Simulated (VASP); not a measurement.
# YHg2 (P6/mmm) in VASP: relaxation of cell and atoms with PBEsol

Aim: the relaxation of cell and atoms of YHg2 with PBEsol.

Everything below comes from runs of VASP 6.6.1. Logs are shortened: lines on timing, memory, paths and dates and some standing lists are left out, and cuts for length are marked.

### Step 1. The cell of the first run

It takes space group P6/mmm (No. 191, hexagonal). Conventional cell: a = 4.242 Å, b = 4.242 Å, c = 4.593 Å, α = 90.00°, β = 90.00°, γ = 120.00°. Y (site symmetry 6/mmm) has 12 Hg at 3.36 Å and 6 Y at 4.24 Å within 4.4 Å. Within 3.2 Å of Hg (site symmetry -6m2) lie 3 Hg at 2.45 Å.

### Step 2. Relaxation of cell and atoms, PBEsol

Input file INCAR:

```
SYSTEM = YHg2
PREC     = Accurate       ! precision mode
ENCUT    = 600            ! plane-wave cutoff, eV
EDIFF    = 1E-6           ! SCF threshold, eV
ISMEAR   = 0              ! smearing method
SIGMA    = 0.05           ! smearing width, eV
LREAL    = .False.        ! projectors in reciprocal space
LASPH    = .True.         ! aspherical terms in the spheres
NELM     = 60             ! most SCF steps
ALGO     = Fast           ! electronic algorithm
ISIF     = 3              ! what is computed and relaxed
LWAVE    = .False.        ! write WAVECAR
LCHARG   = .False.        ! write CHGCAR
GGA      = PS             ! functional
IBRION   = 2              ! ionic algorithm
NSW      = 80             ! ionic steps
EDIFFG   = -0.01          ! ionic threshold
```

Input file KPOINTS:

```
Automatic mesh
0
Gamma
  10 10 8
  0 0 0
```

Input file POSCAR:

```
YHg2
1.0
    4.2423522853      0.0000000000      0.0000000000
   -2.1211761425      3.6739848508      0.0000000000
    0.0000000000      0.0000000000      4.5934581133
Y Hg
1 2
Direct
    0.0000000000      0.0000000000      0.0000000000
    0.3333333333      0.6666666667      0.5000000000
    0.6666666667      0.3333333333      0.5000000000
```

Potentials or basis: VASP PAW PBE potentials, release 64 (Y_sv, Hg).

Launch:

```console
cat potpaw_PBE.64/Y_sv/POTCAR potpaw_PBE.64/Hg/POTCAR > POTCAR
mpirun -np 1 vasp_std > vasp.out
```

OUTCAR:

```text
SYSTEM = YHg2
   PREC = Accurate
   ENCUT = 600
   EDIFF = 1E-6
   ISMEAR = 0
   LREAL = .False.
   LASPH = .True.
   NELM = 60
   ISIF = 3
   GGA = PS
   IBRION = 2
   NSW = 80
   EDIFFG = -0.01

 ion  position               nearest neighbor table
   1  0.000  0.000  0.000-   2 3.36   3 3.36   2 3.36   3 3.36   2 3.36   2 3.36   3 3.36   3 3.36
                             3 3.36   3 3.36   2 3.36   2 3.36
   2  0.333  0.667  0.500-   3 2.45   3 2.45   3 2.45   1 3.36   1 3.36   1 3.36   1 3.36   1 3.36
                             1 3.36
   3  0.667  0.333  0.500-   2 2.45   2 2.45   2 2.45   1 3.36   1 3.36   1 3.36   1 3.36   1 3.36
                             1 3.36

  LATTYP: Found a hexagonal cell.
 ALAT       =     4.2423522853
 C/A-ratio  =     1.0827620632

  Lattice vectors:

 A1 = (   4.2423522853,   0.0000000000,   0.0000000000)
 A2 = (  -2.1211761425,   3.6739848508,   0.0000000000)
 A3 = (   0.0000000000,   0.0000000000,   4.5934581133)

Analysis of symmetry for initial positions (statically):
=====================================================================
 Subroutine PRICEL returns:
 Original cell was already a primitive cell.

 Routine SETGRP: Setting up the symmetry group for a
 hexagonal supercell.

 Subroutine GETGRP returns: Found 24 space group operations
 (whereof 24 operations were pure point group operations)
 out of a pool of 24 trial point group operations.

The static configuration has the point symmetry D_6h.

Analysis of symmetry for dynamics (positions and initial velocities):
=====================================================================
 Subroutine PRICEL returns:
 Original cell was already a primitive cell.

 Routine SETGRP: Setting up the symmetry group for a
 hexagonal supercell.

 Subroutine GETGRP returns: Found 24 space group operations
 (whereof 24 operations were pure point group operations)
 out of a pool of 24 trial point group operations.

The dynamic configuration has the point symmetry D_6h.

 Subroutine INISYM returns: Found 24 space group operations
 (whereof 24 operations are pure point group operations),
 and found     1 'primitive' translations

----------------------------------------------------------------------------------------

                                     Primitive cell

  volume of cell :      71.5952

  direct lattice vectors                    reciprocal lattice vectors
     4.242352285  0.000000000  0.000000000     0.235718284  0.136092015  0.000000000
    -2.121176142  3.673984851  0.000000000     0.000000000  0.272184029  0.000000000
     0.000000000  0.000000000  4.593458113     0.000000000  0.000000000  0.217700908

  length of vectors
     4.242352285  4.242352285  4.593458113     0.272184029  0.272184029  0.217700908

  position of ions in fractional coordinates (direct lattice)
     0.000000000  0.000000000  0.000000000
     0.333333333  0.666666667  0.500000000
     0.666666667  0.333333333  0.500000000

  ion indices of the primitive-cell ions
   primitive index   ion index
                 1           1
                 2           2
                 3           3

----------------------------------------------------------------------------------------

 KPOINTS: Automatic mesh

Automatic generation of k-mesh.
 Grid dimensions read from file:
 generate k-points for:   10   10    8

 Generating k-lattice:

  Cartesian coordinates                     Fractional coordinates (reciprocal lattice)
     0.023571828  0.013609201  0.000000000     0.100000000 -0.000000000  0.000000000
     0.000000000  0.027218403  0.000000000     0.000000000  0.100000000  0.000000000
     0.000000000  0.000000000  0.027212613     0.000000000  0.000000000  0.125000000

  Length of vectors
     0.027218403  0.027218403  0.027212613

  Shift w.r.t. Gamma in fractional coordinates (k-lattice)
     0.000000000  0.000000000  0.000000000

 Subroutine IBZKPT returns following result:
 ===========================================

 Found     70 irreducible k-points:

 Following reciprocal coordinates:
            Coordinates               Weight
  0.000000  0.000000  0.000000      1.000000
  0.100000  0.000000  0.000000      6.000000
  0.200000  0.000000  0.000000      6.000000
  0.300000  0.000000  0.000000      6.000000
  0.400000  0.000000  0.000000      6.000000
  0.500000  0.000000  0.000000      3.000000
[... 16 lines left out ...]
  0.300000  0.100000  0.125000     24.000000
  0.400000  0.100000  0.125000     24.000000
 [... further k-points ...]
   k-points           NKPTS =     70   k-points in BZ     NKDIM =     70   number of bands    NBANDS=     21
   number of dos      NEDOS =    301   number of ions     NIONS =      3
   total plane-waves  NPLWV =  51840
   dimension x,y,z NGX =    36 NGY =   36 NGZ =   40
   dimension x,y,z NGXF=    72 NGYF=   72 NGZF=   80
   ions per type =               1   2
   NGX,Y,Z   is equivalent  to a cutoff of  14.11, 14.11, 14.48 a.u.
   NGXF,Y,Z  is equivalent  to a cutoff of  28.21, 28.21, 28.95 a.u.
 SYSTEM =  YHg2
   PREC   = accura    normal or accurate (medium, high low for compatibility)
   ISTART =      0    job   : 0-new  1-cont  2-samecut
   ICHARG =      2    charge: 1-file 2-atom 10-const
   ISPIN  =      1    spin polarized calculation?
   LNONCOLLINEAR =      F non collinear calculations
   LSORBIT =      F    spin-orbit coupling
   LASPH  =      T    aspherical Exc in radial PAW
   ENCUT  =  600.0 eV  44.10 Ry    6.64 a.u.   8.47  8.47  9.17*2*pi/ulx,y,z
   NELM   =     60;   NELMIN=  2; NELMDL= -5     # of ELM steps
   EDIFF  = 0.1E-05   stopping-criterion for ELM
   LREAL  =      F    real-space projection
   EDIFFG = -.1E-01   stopping-criterion for IOM
   NSW    =     80    number of steps for IOM
   IBRION =      2    ionic relax: 0-MD 1-quasi-New 2-CG
   NFREE  =      1    steps in history (QN), initial steepest desc. (CG)
   ISIF   =      3    stress and relaxation
   ISYM   =      2    0-nonsym 1-usesym 2-fastsym
   POTIM  = 0.5000    time-step for ionic-motion
   TEBEG  =    0.0;   TEEND  =   0.0 temperature during run
   PSTRESS=    0.0 pullay stress
   NELECT =      35.0000    total number of electrons
   NUPDOWN=      -1.0000    fix difference up-down
   EMIN   =  10.00;   EMAX   =-10.00  energy-range for DOS
   EFERMI =   0.00;   METHOD = LEGACY
   ISMEAR =     0;   SIGMA  =   0.05  broadening in eV -4-tet -1-fermi 0-gaus
   EFERMI_NEDOS =   21; number of points for ismear=-14 and -15
   IALGO  =     68    algorithm
   IMIX   =      4    mixing-type and parameters
     AMIX     =   0.40;   BMIX     =  1.00
     AMIX_MAG =   1.60;   BMIX_MAG =  1.00
  volume/ion in A,a.u.               =      23.87       161.05
  Fermi-wavevector in a.u.,A,eV,Ry     =   1.289643  2.437072 22.628931  1.663180
  Thomas-Fermi vector in A             =   2.421523
   LORBIT       =      0    0 simple, 1 ext, 2 COOP (PROOUT), +10 PAW based schemes
   GGA     = PS    functional components
   LHFCALC =     F    Hartree Fock is set to
   AEXX    =    0.0000 exact exchange contribution
   IVDW    =     0    specifies the selected vdW correction
   LEPSILON=     F    determine dielectric tensor
   LRPA    =     F    only Hartree local field effects (RPA)
 conjugate gradient relaxation of ions
 non-spin polarized calculation
 RMM-DIIS sequential band-by-band and
 Gauss-broadening in eV      SIGMA  =   0.05
  energy-cutoff  :      600.00
  volume of cell :       71.60
 maximum number of plane-waves:      2423
 NGX is ok and might be reduce to    36
   NGX = 17   NGY = 17   NGZ = 19

--------------------------------------- Ionic step        1  -------------------------------------------

 number of electron      35.0000000 magnetization

 Free energy of the ion-electron system (eV)
  ---------------------------------------------------
  ext. energy  EPLUGINS =         0.00000000
  ---------------------------------------------------
  free energy    TOTEN  =        -7.52984855 eV

  energy without entropy =       -7.52512118  energy(sigma->0) =       -7.52748486

------------------------ aborting loop because EDIFF is reached ----------------------------------------

  FORCE on cell =-STRESS in cart. coord.  units (eV):
  Direction    XX          YY          ZZ          XY          YZ          ZX
  --------------------------------------------------------------------------------------
  -------------------------------------------------------------------------------------
  Total       12.5848612     12.5848612     -2.5968277      0.0000000     -0.0000000     -0.0000000
  in kB      281.6275667    281.6275667    -58.1125403      0.0000000     -0.0000000     -0.0000000
  external PRESSURE =     168.3808644 kB  Pullay stress =       0.0000000 kB
[... 608 lines left out ...]
     20       3.4497      0.00000
     21       5.4213      0.00000

 [... further k-points ...]

------------------------ aborting loop EDIFF was not reached (unconverged)  ----------------------------

  FORCE on cell =-STRESS in cart. coord.  units (eV):
  Direction    XX          YY          ZZ          XY          YZ          ZX
  --------------------------------------------------------------------------------------
  -------------------------------------------------------------------------------------
  Total       -5.8786670     -5.8786670     -7.3463192     -0.0000000     -0.0000000      0.0000000
  in kB      -94.9621616    -94.9621616   -118.6701588     -0.0000000     -0.0000000      0.0000000
  external PRESSURE =    -102.8648274 kB  Pullay stress =       0.0000000 kB
[... 641 lines left out ...]
     20       7.8047      0.00000
     21       8.9709      0.00000

 [... further k-points ...]

[... ionic steps 4 to 12 ...]

--------------------------------------- Ionic step       13  -------------------------------------------

 number of electron      34.9999998 magnetization

------------------------ aborting loop because EDIFF is reached ----------------------------------------
[... 69 lines left out ...]
--------------------------------------- Ionic step       15  -------------------------------------------

 number of electron      34.9999997 magnetization

 Free energy of the ion-electron system (eV)
  ---------------------------------------------------
  ext. energy  EPLUGINS =         0.00000000
  ---------------------------------------------------
  free energy    TOTEN  =        -9.56583467 eV

  energy without entropy =       -9.56296357  energy(sigma->0) =       -9.56439912

 E-fermi :   4.0061     XC(G=0): -11.1279

 val. band max:        4.0047606202   @ k =   0.1000   0.0000   0.2500
 cond. band min:       4.0102811934   @ k =   0.3000   0.1000   0.0000
 fundamental gap:      0.0055205732
 Fermi energy:         4.0061167785
[... 606 lines left out ...]
  FREE ENERGIE OF THE ION-ELECTRON SYSTEM (eV)
  ---------------------------------------------------
  free  energy   TOTEN  =        -9.5658346694 eV

  energy  without entropy=       -9.5629635702  energy(sigma->0) =       -9.56439912

 reached required accuracy - stopping structural energy minimisation
```

Run time: 18 min. Hardware: 1 thread of Intel Xeon 6975P-C (Granite Rapids), shared host; peak memory 0.38 GiB.

Results:

| Quantity | Value |
| --- | --- |
| Free energy | -9.5658 eV |
| Relaxed volume | 23.12 Å³/atom |
| Relaxed cell | a = 4.847 Å, b = 4.847 Å, c = 3.410 Å, α = 90.00°, β = 90.00°, γ = 120.00° |
| Space group after relaxing (to 0.1 Å) | P6/mmm (No. 191) |
| Energy gained by relaxing | 678.7 meV/atom |
| Ionic steps | 15 |
| Pressure after relaxing | 0.0 GPa |
| Band gap on the k mesh | zero (an odd number of electrons rules out a gap without spin polarisation) |

Step by step:
```
step  energy change (eV)  largest force (eV/Å)  pressure (GPa)  volume (Å³)
   1              0.0000                0.0000           16.84        71.60
   2             -0.4776                0.0000          -10.29        99.18
   3             -1.0749                0.0000           -4.35        84.76
   4             -1.5657                0.0000           -3.59        78.98
   5             -1.4665                0.0000           13.22        59.82
   6             -1.9750                0.0000           -0.76        71.63
   7             -2.0281                0.0000            1.70        68.17
   8             -2.0283                0.0000            1.38        68.53
   9             -2.0310                0.0000           -1.26        70.36
  10             -2.0358                0.0000           -0.11        69.51
  11             -2.0358                0.0000           -0.10        69.49
  12             -2.0358                0.0000           -0.07        69.47
  13             -2.0359                0.0000            0.01        69.39
  14             -2.0360                0.0000            0.07        69.31
  15             -2.0360                0.0000           -0.04        69.37
```

Final structure:
```
Y Hg
1.0
     4.84676    0.00000    0.00000
    -2.42338    4.19742    0.00000
     0.00000    0.00000    3.40988
Y Hg
1 2
Direct
  0.00000 0.00000 0.00000
  0.33333 0.66667 0.50000
  0.66667 0.33333 0.50000
```

Levels at points of the mesh, in eV from the Fermi level:
```
           k point  band 14  band 15  band 16  band 17  band 18  band 19  band 20  band 21
(0.00, 0.00, 0.00)    -6.77    -6.77    -1.03    -1.03    -0.26     0.24     3.49     3.49
(0.50, 0.00, 0.00)    -6.59    -5.91    -5.49    -0.73    -0.55     1.47     1.97     2.57
(0.00, 0.00, 0.50)    -6.25    -4.95    -3.55     0.92     0.92     2.39     2.39     2.82
(0.50, 0.00, 0.50)    -6.25    -4.47    -2.97    -1.46    -0.84    -0.83     2.78     2.94
```

Caveat: a cell axis changed by over 15 % at a fixed basis, so the end point is rough; the PAW data sets were made with another functional, which shifts forces and pressure a little; spin-orbit coupling is left out, which moves the levels of the heavy elements.
